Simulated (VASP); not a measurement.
# HoO (P-6m2) in VASP: notebook

Aim: see how the results for HoO move with the level of theory and the settings. Levels: PBEsol+U, r2SCAN+U. Tasks: single point.

Everything below comes from runs of VASP 6.6.1. Logs are shortened: lines on timing, memory, paths and dates and some standing lists are left out, and cuts for length are marked.

### Step 1. Starting point

Symmetry: P-6m2, No. 187, hexagonal system. The conventional cell has a = 3.064 Å, b = 3.064 Å, c = 2.990 Å, α = 90.00°, β = 90.00°, γ = 120.00°. Ho (site symmetry -6m2) is surrounded by 6 O at 2.32 Å. O (site symmetry -6m2) has 6 Ho at 2.32 Å as nearest neighbours.

The cell comes from a database or a generator and needn't be the stable form of this composition.

### Step 2. Single point, PBEsol+U, collinear spin, random start

INCAR reads:

```
PREC = Accurate
ENCUT = 520
EDIFF = 1E-6
ISMEAR = 0
SIGMA = 0.05
LREAL = F
LASPH = T
NELM = 120
ALGO = Normal
ISIF = 2
LWAVE = F
LCHARG = T
ISPIN = 2
MAGMOM = -0.01 0
LORBIT = 11
LMAXMIX = 6
LDAU = T
LDAUTYPE = 2
LDAUL = 3 -1
LDAUU = 2 0
LDAUJ = 0 0
LDAUPRINT = 1
GGA = PS
LELF = T
LVHAR = T
NBANDS = 24
```

KPOINTS reads:

```
Automatic mesh
0
Gamma
  7 7 6
```

POSCAR reads:

```
HoO
1.0
    3.0640300800      0.0000000000      0.0000000000
   -1.5320150400      2.6535278900      0.0000000000
    0.0000000000      0.0000000000      2.9903415500
Ho O
1 1
Direct
    0.0000000000      0.0000000000      0.0000000000
    0.6666666667      0.3333333333      0.5000000000
```

Potentials or basis: VASP PAW PBE potentials, release 64 (Ho, O).

Started as:

```
$ cat potpaw_PBE.64/Ho/POTCAR potpaw_PBE.64/O/POTCAR > POTCAR
$ mpirun -np 1 vasp_std > vasp.out
```

OUTCAR:

```text
PREC = Accurate
   ENCUT = 520
   EDIFF = 1E-6
   ISMEAR = 0
   LREAL = F
   LASPH = T
   NELM = 120
   ISIF = 2
   ISPIN = 2
   LORBIT = 11
   GGA = PS

 ion  position               nearest neighbor table
   1  0.000  0.000  0.000-   2 2.32   2 2.32   2 2.32   2 2.32   2 2.32   2 2.32
   2  0.667  0.333  0.500-   1 2.32   1 2.32   1 2.32   1 2.32   1 2.32   1 2.32

  LATTYP: Found a hexagonal cell.
 ALAT       =     3.0640300800
 C/A-ratio  =     0.9759504548

  Lattice vectors:

 A1 = (   3.0640300800,   0.0000000000,   0.0000000000)
 A2 = (  -1.5320150400,   2.6535278900,   0.0000000000)
 A3 = (   0.0000000000,   0.0000000000,   2.9903415500)

Analysis of symmetry for initial positions (statically):
=====================================================================
 Subroutine PRICEL returns:
 Original cell was already a primitive cell.

 Routine SETGRP: Setting up the symmetry group for a
 hexagonal supercell.

 Subroutine GETGRP returns: Found 12 space group operations
 (whereof 12 operations were pure point group operations)
 out of a pool of 24 trial point group operations.

The static configuration has the point symmetry D_3h.

Analysis of symmetry for dynamics (positions and initial velocities):
=====================================================================
 Subroutine PRICEL returns:
 Original cell was already a primitive cell.

 Routine SETGRP: Setting up the symmetry group for a
 hexagonal supercell.

 Subroutine GETGRP returns: Found 12 space group operations
 (whereof 12 operations were pure point group operations)
 out of a pool of 24 trial point group operations.

The dynamic configuration has the point symmetry D_3h.

Analysis of structural, dynamic, and magnetic symmetry:
[... 198 lines left out ...]
  o =  0.9868  v =  0.0000  0.0000  0.0000  0.0000  0.0000  0.0000  0.0000 -0.0000 -0.0000  0.0000  0.0000 -0.0000  0.0000  1.0000      0.0000  0.0000  0.0000  0.0000  0.0000  0.0000  0.0000  0.0000  0.0000  0.0000  0.0000  0.0000  0.0000  0.0000
  o =  0.9872  v =  0.0000  0.0000  0.0000  0.0000  0.0000  0.0000  0.0000  1.0000 -0.0000 -0.0000  0.0000 -0.0000  0.0000  0.0000      0.0000  0.0000  0.0000  0.0000  0.0000  0.0000  0.0000  0.0000  0.0000  0.0000  0.0000  0.0000  0.0000  0.0000
  o =  0.9899  v =  0.0000  0.0000  0.0000  0.0000  0.0000  0.0000  0.0000 -0.0000  0.0000 -0.0000 -0.0000 -1.0000  0.0000 -0.0000      0.0000  0.0000  0.0000  0.0000  0.0000  0.0000  0.0000  0.0000  0.0000  0.0000  0.0000  0.0000  0.0000  0.0000
  o =  0.9899  v =  0.0000  0.0000  0.0000  0.0000  0.0000  0.0000  0.0000 -0.0000  0.0000 -1.0000  0.0000  0.0000 -0.0000  0.0000      0.0000  0.0000  0.0000  0.0000  0.0000  0.0000  0.0000  0.0000  0.0000  0.0000  0.0000  0.0000  0.0000  0.0000
  o =  0.9909  v =  0.0000  0.0000  0.0000  0.0000  0.0000  0.0000  0.0000  0.0000  0.0000  0.0000  1.0000 -0.0000 -0.0000 -0.0000      0.0000  0.0000  0.0000  0.0000  0.0000  0.0000  0.0000  0.0000  0.0000  0.0000  0.0000  0.0000  0.0000  0.0000
  o =  0.9963  v =  0.0000  0.0000  0.0000  0.0000  0.0000  0.0000  0.0000  0.0000  0.9969  0.0000  0.0000  0.0000  0.0782  0.0000      0.0000  0.0000  0.0000  0.0000  0.0000  0.0000  0.0000  0.0000  0.0000  0.0000  0.0000  0.0000  0.0000  0.0000
  o =  0.9963  v =  0.0000  0.0000  0.0000  0.0000  0.0000  0.0000  0.0000 -0.0000 -0.0782 -0.0000  0.0000  0.0000  0.9969 -0.0000      0.0000  0.0000  0.0000  0.0000  0.0000  0.0000  0.0000  0.0000  0.0000  0.0000  0.0000  0.0000  0.0000  0.0000

 number of electron      27.0000016 magnetization      -3.5470946

 Free energy of the ion-electron system (eV)
  ---------------------------------------------------
  ext. energy  EPLUGINS =         0.00000000
  ---------------------------------------------------
  free energy    TOTEN  =       -16.52430884 eV

  energy without entropy =      -16.52205173  energy(sigma->0) =      -16.52318028

 E-fermi :   6.4622     XC(G=0): -13.1004

 val. band max:        6.4394705929   @ k =   0.4286   0.1429   0.1667
 cond. band min:       6.4643627049   @ k =   0.1429   0.1429   0.0000
 fundamental gap:      0.0248921120
 Fermi energy:         6.4622404129

 spin component 1

 k-point     1 :       0.0000    0.0000    0.0000
  band No.  band energies     occupation
      1     -40.7876      1.00000
      2     -15.6131      1.00000
      3     -15.3779      1.00000
      4     -15.3779      1.00000
      5     -14.1564      1.00000
      6       1.0306      1.00000
[... 1289 lines left out ...]
     23      21.6131      0.00000
     24      24.8488      0.00000

 [... further k-points ...]

------------------------ aborting loop because EDIFF is reached ----------------------------------------

  FORCE on cell =-STRESS in cart. coord.  units (eV):
  Direction    XX          YY          ZZ          XY          YZ          ZX
  --------------------------------------------------------------------------------------
  -------------------------------------------------------------------------------------
  Total        3.8152517      3.8152517      2.9377380      0.0000000      0.0000000      0.0000000
  in kB      251.4179619    251.4179624    193.5914446      0.0000000      0.0000000      0.0000000
  external PRESSURE =     232.1424563 kB  Pullay stress =       0.0000000 kB

 VOLUME and BASIS-vectors are now :
 -----------------------------------------------------------------------------
  energy-cutoff  :      520.00
  volume of cell :       24.31
      direct lattice vectors                 reciprocal lattice vectors
     3.064030080  0.000000000  0.000000000     0.326367553  0.188428394  0.000000000
    -1.532015040  2.653527890  0.000000000     0.000000000  0.376856789  0.000000000
     0.000000000  0.000000000  2.990341550     0.000000000  0.000000000  0.334409961

 POSITION                                       TOTAL-FORCE (eV/Angst)
 -----------------------------------------------------------------------------------
      0.00000      0.00000      0.00000         0.000000      0.000000      0.000000
      1.53202      0.88451      1.49517         0.000000      0.000000      0.000000
 -----------------------------------------------------------------------------------
    total drift:                                0.000000     -0.000000      0.000000

  FREE ENERGIE OF THE ION-ELECTRON SYSTEM (eV)
  ---------------------------------------------------
  free  energy   TOTEN  =       -16.5243088376 eV

  energy  without entropy=      -16.5220517285  energy(sigma->0) =      -16.52318028

 total charge

# of ion       s       p       d       f       tot
--------------------------------------------------
    1        2.072   5.779   0.705  10.250  18.805
    2        1.554   3.490   0.000   0.000   5.044
--------------------------------------------------
tot          3.626   9.269   0.705  10.250  23.850

 magnetization (x)

# of ion       s       p       d       f       tot
--------------------------------------------------
    1        0.004   0.031   0.008  -3.612  -3.569
    2        0.002   0.010   0.000   0.000   0.012
--------------------------------------------------
tot          0.006   0.041   0.008  -3.612  -3.557
```

OSZICAR:

```text
N       E                     dE             d eps       ncg     rms          rms(c)
DAV:   1     0.139965280852E+03    0.13997E+03   -0.98031E+03  4336   0.616E+03
DAV:   2     0.128721756300E+01   -0.13868E+03   -0.12690E+03  4128   0.541E+02
DAV:   3    -0.110935161692E+02   -0.12381E+02   -0.12094E+02  3920   0.101E+02
DAV:   4    -0.137453909009E+02   -0.26519E+01   -0.26106E+01  5808   0.251E+01
[... 20 lines left out ...]
DAV:  25    -0.165242717884E+02   -0.21017E-03   -0.33302E-04  5408   0.351E-01    0.204E-01
DAV:  26    -0.165242860832E+02   -0.14295E-04   -0.71415E-05  5664   0.274E-01    0.282E-01
DAV:  27    -0.165243008068E+02   -0.14724E-04   -0.44521E-05  4888   0.212E-01    0.153E-01
DAV:  28    -0.165243094496E+02   -0.86428E-05   -0.14997E-05  3536   0.895E-02    0.110E-01
DAV:  29    -0.165243088376E+02    0.61203E-06   -0.76314E-06  3968   0.155E-01
   1 F= -.16524309E+02 E0= -.16523180E+02  d E =-.225711E-02  mag=    -3.5480
```

stdout:

```text
POSCAR found type information on POSCAR HoO
 POSCAR found :  2 types and       2 ions
 scaLAPACK will be used
 -----------------------------------------------------------------------------
|                                                                             |
|                                                                             |
|     You enforced a specific xc type in the INCAR file but a different       |
|     I HOPE YOU KNOW WHAT YOU ARE DOING!                                     |
|                                                                             |
 -----------------------------------------------------------------------------

 LDA part: xc-table for (Slater+PW92), standard interpolation
 POSCAR, INCAR and KPOINTS ok, starting setup
 FFT: planning ... GRIDC
 FFT: planning ... GRID_SOFT
 FFT: planning ... GRID
 WAVECAR not read
 entering main loop
```

It took 79 s on 1 thread of Intel Xeon Platinum 8259CL at 2.50GHz (Skylake/Cascade Lake), shared host; peak memory 0.18 GiB.

What came out:

```
Free energy                                           : -16.5243 eV
Pressure                                              : 23.2 GPa
Band gap on the k mesh                                : none (metal or under the smearing width)
Net moment                                            : -3.55 μB per cell
Site moments                                          : Ho -3.57; O +0.01 μB
Valence electrons inside the program's atomic spheres : Ho 18.80; O 5.04
```

Stress tensor (GPa, compression positive):
```
25.14  0.00  0.00
 0.00 25.14  0.00
 0.00  0.00 19.36
```

Levels at points of the mesh, in eV from the Fermi level:
Spin up:
```
           k point  band 9  band 10  band 11  band 12  band 13  band 14  band 15  band 16
(0.00, 0.00, 0.00)   -2.01    -1.94    -1.94    -1.51    -0.73     0.58     0.58     1.38
(0.00, 0.00, 0.50)   -1.82    -1.82    -1.51    -0.53     0.77     0.79     0.79     2.69
```
Spin down:
```csv
k point,band 12,band 13,band 14,band 15,band 16,band 17,band 18,band 19
"(0.00, 0.00, 0.00)",-3.76,-3.76,-3.65,-3.58,-2.00,1.04,4.44,4.44
"(0.00, 0.00, 0.50)",-3.98,-3.77,-3.77,-3.58,2.45,2.45,2.48,5.00
```

Eigenvalues of the final occupation matrices:
| site | spin | trace | eigenvalues |
| --- | --- | --- | --- |
| site 1 f | 1 | 3.33 | 0.02 0.02 0.02 0.33 0.98 0.98 0.98 |
| site 1 f | 2 | 6.94 | 0.99 0.99 0.99 0.99 0.99 1.00 1.00 |

Caveat: the magnetic or orbital state may not be the lowest; the PAW data sets were made with another functional, which shifts forces and pressure a little; spin-orbit coupling is left out, which moves the levels of the heavy elements. The state reached can hang on the start; a lower one may exist.

### Step 3. Single point, PBEsol+U, collinear spin, ferromagnetic start

INCAR reads:

```
  PREC = Accurate
  ENCUT = 520
  EDIFF = 1E-6
  ISMEAR = 0
  SIGMA = 0.05
  LREAL = F
  LASPH = T
  NELM = 150
  ALGO = Normal
  ISIF = 2
  LWAVE = F
  LCHARG = T
  ISPIN = 2
  MAGMOM = 4 0
  LORBIT = 11
  NUPDOWN = 0
  LMAXMIX = 6
  LDAU = T
  LDAUTYPE = 2
  LDAUL = 3 -1
  LDAUU = 2 0
  LDAUJ = 0 0
  LDAUPRINT = 1
  GGA = PS
  LELF = T
  LVHAR = T
```

KPOINTS is that of step 2.

POSCAR is that of step 2.

Potentials or basis: VASP PAW PBE potentials, release 64 (Ho, O).

Started as:

```
$ cat potpaw_PBE.64/Ho/POTCAR potpaw_PBE.64/O/POTCAR > POTCAR
$ mpirun -np 1 vasp_std > vasp.out
```

It took 5.7 min on 1 thread of Intel Xeon Platinum 8259CL at 2.50GHz (Skylake/Cascade Lake), shared host; peak memory 0.18 GiB.

The run converged. Its results:

| Quantity | Value |
| --- | --- |
| Free energy | -13.8731 eV |
| Pressure | 22.8 GPa |
| Net moment | 0.00 μB per cell |
| Site moments | Ho -0.08; O +0.00 μB |
| Valence electrons inside the program's atomic spheres | Ho 18.89; O 5.04 |

Stress tensor (GPa, compression positive):
```
28.13  0.00  0.00
 0.00 28.13  0.00
 0.00  0.00 12.21
```

Eigenvalues of the final occupation matrices:
| site | spin | trace | eigenvalues |
| --- | --- | --- | --- |
| site 1 f | 1 | 5.14 | 0.14 0.14 0.96 0.98 0.98 0.98 0.98 |
| site 1 f | 2 | 5.30 | 0.03 0.75 0.75 0.81 0.98 0.99 0.99 |

Caveat: the magnetic or orbital state may not be the lowest; the moment is held away from its start; the PAW data sets were made with another functional, which shifts forces and pressure a little; spin-orbit coupling is left out, which moves the levels of the heavy elements; the total moment is fixed, so each spin has its own Fermi level.

### Step 4. Single point, r2SCAN+U, collinear spin, ferromagnetic start

INCAR reads:

```
PREC     = Accurate       # precision mode
ENCUT    = 520            # plane-wave cutoff, eV
EDIFF    = 1E-6           # SCF threshold, eV
ISMEAR   = 0              # smearing method
SIGMA    = 0.05           # smearing width, eV
LREAL    = False          # projectors in reciprocal space
LASPH    = True           # aspherical terms in the spheres
NELM     = 120            # most SCF steps
ALGO     = Normal         # electronic algorithm
ISIF     = 2              # what is computed and relaxed
LWAVE    = False          # write WAVECAR
LCHARG   = False          # write CHGCAR
ISPIN    = 2              # spin polarisation
MAGMOM   = 4 0            # initial moments
LORBIT   = 11             # projections on sites
LMAXMIX  = 6              # l up to which the mixer works
LDAU     = True           # DFT+U
LDAUTYPE = 2            
LDAUL    = 3 -1           # shell
LDAUU    = 4 0            # U, eV
LDAUJ    = 0 0          
LDAUPRINT= 1            
METAGGA  = R2SCAN         # meta-GGA
LMIXTAU  = True         
NBANDS   = 24             # bands
```

KPOINTS is that of step 3.

POSCAR is that of step 3.

Started as:

```
$ cat potpaw_PBE.64/Ho/POTCAR potpaw_PBE.64/O/POTCAR > POTCAR
$ mpirun -np 1 vasp_std > vasp.out
```

Run time: 93 s. Hardware: 1 thread of Intel Xeon 6975P-C (Granite Rapids), shared host; peak memory 0.19 GiB.

It converged, with:

```yaml
Free_energy: -48.1715 eV
Pressure: 33.2 GPa
Band_gap_on_the_k_mesh: none (metal or under the smearing width)
Net_moment: 4.82 μB per cell
Site_moments: Ho +4.36; O +0.00 μB
Valence_electrons_inside_the_program's_atomic_spheres: Ho 18.67; O 5.11
```

Stress tensor (GPa, compression positive):
```
32.68  0.00  0.00
 0.00 32.68  0.00
 0.00  0.00 34.27
```

Levels at points of the mesh, in eV from the Fermi level:
Spin up:
```csv
k point,band 12,band 13,band 14,band 15,band 16,band 17,band 18,band 19,band 20,band 21
"(0.00, 0.00, 0.00)",-7.24,-5.88,-5.88,-4.95,-3.22,0.50,3.67,3.67,7.01,7.01
"(0.00, 0.00, 0.50)",-6.90,-6.90,-5.51,-5.51,1.12,1.60,1.60,4.68,4.68,6.82
```
Spin down:
```
           k point  band 9  band 10  band 11  band 12  band 13  band 14
(0.00, 0.00, 0.00)   -5.09    -4.90    -4.90    -1.33     0.69     1.28
(0.00, 0.00, 0.50)   -5.25    -5.05    -5.05     1.21     1.43     1.43
```

Eigenvalues of the final occupation matrices:
```tsv
site	spin	trace	eigenvalues
site 1 f	1	6.98	0.99 1.00 1.00 1.00 1.00 1.00 1.00
site 1 f	2	3.01	0.01 0.01 0.01 0.01 0.99 0.99 0.99
```

Caveat: the magnetic or orbital state may not be the lowest; the pressure on the cell as given is tens of GPa; the PAW data sets were made with another functional, which shifts forces and pressure a little; spin-orbit coupling is left out, which moves the levels of the heavy elements.

### Step 5. The runs side by side

| level | spin | U | fixed moment (μB) | gap on the mesh (eV) | pressure (GPa) | moment (μB) |
| --- | --- | --- | --- | --- | --- | --- |
| PBEsol+U | collinear, random start | Ho f U = 2 eV | - | none | 23.2 | 3.55 |
| PBEsol+U | collinear, ferromagnetic start | Ho f U = 2 eV | 0 | - | 22.8 | 0.00 |
| r2SCAN+U | collinear, ferromagnetic start | Ho f U = 4 eV | - | none | 33.2 | 4.82 |

Alike in all rows: task single point; potentials or basis VASP PAW PBE potentials, release 64 (Ho, O); cell as given; k mesh 7 × 7 × 6; cutoff (eV) 520; smearing gaussian 0.05 eV.

The pressure there spans 22.8 GPa (PBEsol+U) to 33.2 GPa (r2SCAN+U); a positive pressure means that this level wants a larger cell, a negative one a smaller.

Caveats: the magnetic or orbital state may not be the lowest; the PAW data sets were made with another functional, which shifts forces and pressure a little; spin-orbit coupling is left out, which moves the levels of the heavy elements; the moment is held away from its start (some runs); the total moment is fixed, so each spin has its own Fermi level (some runs); the pressure on the cell as given is tens of GPa (some runs).

Total energies depend on the potentials used, so only differences within one code and one set of settings carry meaning.
